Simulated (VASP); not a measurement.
All values below come from PBEsol GGA, VASP's PBE PAW potentials (set 64) (plane waves; VASP).

A VASP calculation is set up with these files.

### INCAR
```
LREAL = F
ALGO = Normal
SIGMA = 0.05
LORBIT = 11
EDIFF = 1E-7   ! SCF stop (eV)
LWAVE = F
ISMEAR = 0   ! Gaussian
LASPH = T
ENCUT = 400   ! plane-wave cut-off (eV)
SYSTEM = CeRh3
NELM = 100   ! most electronic steps
ICHARG = 11
LCHARG = F
LMAXMIX = 6   ! l cut-off of mixed one-centre charges
PREC = Accurate
GGA = PS
```

**KPOINTS**
```
k-points along high-symmetry lines
15
Line-mode
Reciprocal
  0.000000   0.000000   0.000000 ! GAMMA
  0.000000   0.500000   0.000000 ! X

  0.000000   0.500000   0.000000 ! X
  0.500000   0.500000   0.000000 ! M

  0.500000   0.500000   0.000000 ! M
  0.000000   0.000000   0.000000 ! GAMMA

  0.000000   0.000000   0.000000 ! GAMMA
  0.500000   0.500000   0.500000 ! R

  0.500000   0.500000   0.500000 ! R
  0.000000   0.500000   0.000000 ! X

  0.500000   0.500000   0.500000 ! R
  0.500000   0.500000   0.000000 ! M
```

### POSCAR
```
CeRh3
1
    3.9924958418     0.0000000000     0.0000000000
   -0.0000000000     3.9924958418     0.0000000000
   -0.0000000000    -0.0000000000     3.9924958418
Ce Rh
1 3
Direct
  0.0000000000   0.0000000000   0.0000000000
  0.5000000000   0.0000000000   0.5000000000
  0.0000000000   0.5000000000   0.5000000000
  0.5000000000   0.5000000000   0.0000000000
```

POTCAR, in this order: Ce Rh_pv (PBE.64 set). Program: vasp_std. Read from the step before: CHGCAR.

Output of the run:

OUTCAR:
```
 ion  position               nearest neighbor table
   1  0.000  0.000  0.000-   2 2.82   3 2.82   4 2.82   2 2.82   3 2.82   3 2.82   4 2.82   3 2.82
                             2 2.82   4 2.82   2 2.82   4 2.82
   2  0.500  0.000  0.500-   1 2.82   3 2.82   4 2.82   1 2.82   4 2.82   3 2.82   4 2.82   4 2.82
                             1 2.82   3 2.82   1 2.82   3 2.82
   3  0.000  0.500  0.500-   1 2.82   2 2.82   4 2.82   1 2.82   4 2.82   1 2.82   2 2.82   1 2.82
                             2 2.82   4 2.82   4 2.82   2 2.82
   4  0.500  0.500  0.000-   1 2.82   2 2.82   3 2.82   2 2.82   3 2.82   1 2.82   2 2.82   2 2.82
                             1 2.82   3 2.82   3 2.82   1 2.82
  LATTYP: Found a simple cubic cell.
 ALAT       =     3.9924958418
 Subroutine PRICEL returns:
 Original cell was already a primitive cell.
 Subroutine GETGRP returns: Found 48 space group operations
The static configuration has the point symmetry O_h .
The dynamic configuration has the point symmetry O_h .
 Subroutine INISYM returns: Found 48 space group operations
   k-points           NKPTS =     90   k-points in BZ     NKDIM =     90   number of bands    NBANDS=     34
   number of dos      NEDOS =    301   number of ions     NIONS =      4
   total plane-waves  NPLWV =  21952
   dimension x,y,z NGX =    28 NGY =   28 NGZ =   28
   dimension x,y,z NGXF=    56 NGYF=   56 NGZF=   56
   ions per type =               1   3
   PREC   = accura    normal or accurate (medium, high low for compatibility)
   ISTART =      0    job   : 0-new  1-cont  2-samecut
   ICHARG =     11    charge: 1-file 2-atom 10-const
   ISPIN  =      1    spin polarized calculation?
   LNONCOLLINEAR =      F non collinear calculations
   LSORBIT =      F    spin-orbit coupling
   INIWAV =      1    electr: 0-lowe 1-rand  2-diag
   ENCUT  =  400.0 eV  29.40 Ry    5.42 a.u.   6.51  6.51  6.51*2*pi/ulx,y,z
   NELM   =    100;   NELMIN=  2; NELMDL= -5     # of ELM steps
   EDIFF  = 0.1E-06   stopping-criterion for ELM
   LREAL  =      F    real-space projection
   NLSPLINE    = F    spline interpolate recip. space projectors
   LMAXMIX     =    6 max onsite mixed and CHGCAR
   VOSKOWN=      0    Vosko Wilk Nusair interpolation
   EDIFFG = 0.1E-05   stopping-criterion for IOM
   NSW    =      0    number of steps for IOM
   NBLOCK =      1;   KBLOCK =      1    inner block; outer block
...
```

OSZICAR:
```
       N       E                     dE             d eps       ncg     rms          rms(c)
DAV:   1     0.601663099461E+03    0.60166E+03   -0.27997E+04  6912   0.187E+03
DAV:   2     0.323981843075E+02   -0.56926E+03   -0.55408E+03  6240   0.507E+02
DAV:   3    -0.271561295446E+02   -0.59554E+02   -0.55340E+02  7780   0.142E+02
DAV:   4    -0.332421670228E+02   -0.60860E+01   -0.52797E+01  9980   0.339E+01
DAV:   5    -0.335660163120E+02   -0.32385E+00   -0.31568E+00  9844   0.763E+00
DAV:   6    -0.335826794393E+02   -0.16663E-01   -0.16321E-01 10090   0.145E+00
DAV:   7    -0.335837948901E+02   -0.11155E-02   -0.10863E-02  9856   0.325E-01
DAV:   8    -0.335838955630E+02   -0.10067E-03   -0.99350E-04 10230   0.771E-02
DAV:   9    -0.335839117058E+02   -0.16143E-04   -0.15986E-04  9926   0.206E-02
DAV:  10    -0.335839141075E+02   -0.24017E-05   -0.23958E-05  8186   0.617E-03
DAV:  11    -0.335839148273E+02   -0.71988E-06   -0.71984E-06  6990   0.225E-03
DAV:  12    -0.335839149289E+02   -0.10153E-06   -0.10193E-06  5930   0.121E-03
DAV:  13    -0.335839149612E+02   -0.32370E-07   -0.32630E-07  5614   0.828E-04
   1 F= -.33583915E+02 E0= -.33580811E+02  d E =-.620889E-02
```

File OUTCAR:
```
 val. band max:       11.4304467354   @ k =   0.0000   0.0357   0.0000

 cond. band min:      11.4329575286   @ k =   0.4643   0.4643   0.4643



 k-point     1 :       0.0000    0.0000    0.0000
  band No.  band energies     occupation
      1     -35.1385      2.00000
      2     -35.1385      2.00000
      3     -35.1385      2.00000
      4     -34.9750      2.00000
      5     -34.9750      2.00000
      6     -34.9750      2.00000
      7     -34.8148      2.00000
      8     -34.8148      2.00000
      9     -34.8148      2.00000
     10     -22.6813      2.00000
     11      -5.4385      2.00000
     12      -5.4385      2.00000
     13      -5.4385      2.00000
     14       4.9389      2.00000
     15       5.6072      2.00000
     16       5.6072      2.00000
     17       6.2603      2.00000
     18       6.2603      2.00000
     19       6.2603      2.00000
     20       6.6435      2.00000
     21       8.9681      2.00000
     22       8.9681      2.00000
     23       8.9681      2.00000
     24      10.6759      2.00000
     25      10.6759      2.00000
     26      11.4501      0.57843
     27      11.8931      0.00000
     28      11.8932      0.00000
     29      11.8936      0.00000
     30      11.9064      0.00000
     31      11.9065      0.00000
     32      11.9071      0.00000
     33      11.9252      0.00000
     34      12.0161      0.00000

 k-point     2 :       0.0000    0.0357    0.0000
  band No.  band energies     occupation
      1     -35.1380      2.00000
      2     -35.1380      2.00000
      3     -35.1377      2.00000
      4     -34.9752      2.00000
      5     -34.9752      2.00000
      6     -34.9751      2.00000
      7     -34.8158      2.00000
      8     -34.8152      2.00000
      9     -34.8152      2.00000
     10     -22.6805      2.00000
     11      -5.4478      2.00000
     12      -5.4399      2.00000
     13      -5.4399      2.00000
     14       4.9570      2.00000
     15       5.6195      2.00000
...
```

The density is held fixed in this step, so its total energy and stress have no physical meaning.

The structure comes from a computed database's CeRh3 entry (Pm-3m); how it stands against other phases isn't given here. It was relaxed first. The run is not spin-polarised, so no magnetic state was tried. The electron count is odd and the run is not spin-polarised, which forces a metal.
